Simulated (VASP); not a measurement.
These are PBEsol GGA, VASP's PBE PAW potentials (set 64) (plane waves; VASP) values and carry that method's errors.

A VASP calculation is set up with these files.

INCAR:
```
! general
SYSTEM  = EuS
PREC    = Accurate
ENCUT   = 400   ! plane-wave cut-off (eV)
LREAL   = F
LASPH   = T
ICHARG  = 11   ! fixed density

! electronic loop
EDIFF   = 1E-7
NELM    = 100
ALGO    = Normal   ! blocked Davidson
LMAXMIX = 6   ! l cut-off of mixed one-centre charges

! smearing
ISMEAR  = 0   ! Gaussian
SIGMA   = 0.05

! functional
GGA     = PS   ! PBEsol

! output
LWAVE   = F
LCHARG  = F
LORBIT  = 11
```

File POSCAR:
```
EuS
4.0850890
  0.0000000000   0.7071067612   0.7071067612
  0.7071067612   0.0000000000   0.7071067612
  0.7071067612   0.7071067612   0.0000000000
Eu S
1 1
Direct
  0.0000000000   0.0000000000   0.0000000000
  0.5000000000   0.5000000000   0.5000000000
```

**KPOINTS**
```
k-points along high-symmetry lines
15
Line-mode
Reciprocal
  0.000000   0.000000   0.000000 ! GAMMA
  0.500000   0.000000   0.500000 ! X

  0.500000   0.000000   0.500000 ! X
  0.625000   0.250000   0.625000 ! U

  0.375000   0.375000   0.750000 ! K
  0.000000   0.000000   0.000000 ! GAMMA

  0.000000   0.000000   0.000000 ! GAMMA
  0.500000   0.500000   0.500000 ! L

  0.500000   0.500000   0.500000 ! L
  0.500000   0.250000   0.750000 ! W

  0.500000   0.250000   0.750000 ! W
  0.500000   0.000000   0.500000 ! X
```

POTCAR, in this order: Eu_2 S (PBE.64 set). Program: vasp_std. Read from the step before: CHGCAR.

The run wrote:

File OSZICAR:
```
       N       E                     dE             d eps       ncg     rms          rms(c)
DAV:   1     0.564191507353E+02    0.56419E+02   -0.52341E+03  2164   0.919E+02
DAV:   2    -0.452550239410E+01   -0.60945E+02   -0.56460E+02  2933   0.261E+02
DAV:   3    -0.966219962585E+01   -0.51367E+01   -0.46315E+01  3216   0.573E+01
DAV:   4    -0.976167028015E+01   -0.99471E-01   -0.99124E-01  3143   0.620E+00
DAV:   5    -0.976328056819E+01   -0.16103E-02   -0.16090E-02  3215   0.791E-01
DAV:   6    -0.976329713782E+01   -0.16570E-04   -0.16567E-04  3174   0.867E-02
DAV:   7    -0.976329727976E+01   -0.14194E-06   -0.14193E-06  3145   0.903E-03
DAV:   8    -0.976329728116E+01   -0.13985E-08   -0.13904E-08  2541   0.916E-04
   1 F= -.97632973E+01 E0= -.97632973E+01  d E =-.189107E-12
```

**OUTCAR**
```
 val. band max:        2.1580668442   @ k =   0.0000   0.0000   0.0000

 cond. band min:       3.8859600412   @ k =   0.5000   0.0000   0.5000



 k-point     1 :       0.0000    0.0000    0.0000
  band No.  band energies     occupation
      1     -13.6837      2.00000
      2     -13.6837      2.00000
      3     -13.6837      2.00000
      4      -9.0595      2.00000
      5       2.1581      2.00000
      6       2.1581      2.00000
      7       2.1581      2.00000
      8       6.0910      0.00000
      9       6.0910      0.00000
     10       6.0911      0.00000
     11       6.2182      0.00000

 k-point     2 :       0.0357    0.0000    0.0357
  band No.  band energies     occupation
      1     -13.6941      2.00000
      2     -13.6858      2.00000
      3     -13.6858      2.00000
      4      -9.0375      2.00000
      5       2.0302      2.00000
      6       2.1411      2.00000
      7       2.1411      2.00000
      8       6.0440      0.00000
      9       6.1546      0.00000
     10       6.1546      0.00000
     11       6.3010      0.00000

 k-point     3 :       0.0714    0.0000    0.0714
  band No.  band energies     occupation
      1     -13.7239      2.00000
      2     -13.6919      2.00000
      3     -13.6919      2.00000
      4      -8.9751      2.00000
      5       1.7072      2.00000
      6       2.0945      2.00000
      7       2.0945      2.00000
      8       5.9118      0.00000
      9       6.3401      0.00000
     10       6.3402      0.00000
     11       6.4673      0.00000

 k-point     4 :       0.1071    0.0000    0.1071
  band No.  band energies     occupation
      1     -13.7687      2.00000
      2     -13.7019      2.00000
      3     -13.7019      2.00000
      4      -8.8819      2.00000
      5       1.3008      2.00000
      6       2.0288      2.00000
      7       2.0288      2.00000
      8       5.7163      0.00000
      9       6.6339      0.00000
     10       6.6343      0.00000
...
```

The 4f electrons are frozen in the core of the lanthanide potential, so 4f levels, which can set the real gap, and their magnetism are missing. The density is held fixed in this step, so its total energy and stress have no physical meaning.

The compound is EuS in the rock salt structure. It was relaxed first, which changed the volume by -9 %.
